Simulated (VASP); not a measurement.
HgS (zinc blende) relaxed at rising pressure, in one space group throughout; other phases were not tried. The pressures are those reached. Level of theory: LDA (Ceperley-Alder, Perdew-Zunger), VASP's LDA PAW potentials (set 64) (plane waves; VASP 6.6.1).

```tsv
P (GPa)	V (Å³/atom)	k-mesh
0.11	24.768	11×11×11
5.02	23.215	11×11×11
9.94	22.118	11×11×11
19.95	20.509	12×12×12
29.93	19.366	12×12×12
```

A change of mesh leaves a small step in the series.

Q: Fit an equation of state and predict the volume at 45.04 GPa.

A: Least squares on the third-order Birch-Murnaghan form, P = (3B0/2)(y⁷ − y⁵)[1 + (3/4)(B′ − 4)(y² − 1)] with y = (V0/V)^(1/3), gives V0 = 24.799 Å³/atom, B0 = 65 GPa and B′ = 5.0, and so 18.112 Å³/atom. The run gave 18.092 Å³/atom, -0.1 % from the fit.

Pressures at which the relaxation failed are left out.

The compound is HgS in the zinc blende structure, metacinnabar; cinnabar is the stable form.
